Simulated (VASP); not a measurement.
Input:

```
CELL_PARAMETERS angstrom
      1.24238    -2.18137     0.00000
      1.24238     2.18137     0.00000
      0.00000     0.00000     6.60656
ATOMIC_POSITIONS crystal
  B  0.33333 0.66667 0.25000
  B  0.66667 0.33333 0.75000
  N  0.66667 0.33333 0.25000
  N  0.36202 0.69535 0.75000
```

These are PBE GGA, VASP's PBE PAW potentials (set 64) (plane waves; VASP) values and carry that method's errors. Run with 520 eV cut-off, 9×9×3 Γ-centred mesh, Gaussian smearing of 0.050 eV, potentials B N.

Question: Give the stress tensor in GPa (positive for a compressed cell).

Answer: 
```
11.82   4.50   0.00
 4.50   0.79   0.00
 0.00   0.00   3.00
```
The pressure is its mean diagonal, 5.20 GPa.

The compound is BN in the hex structure. The cell was not relaxed at this level.
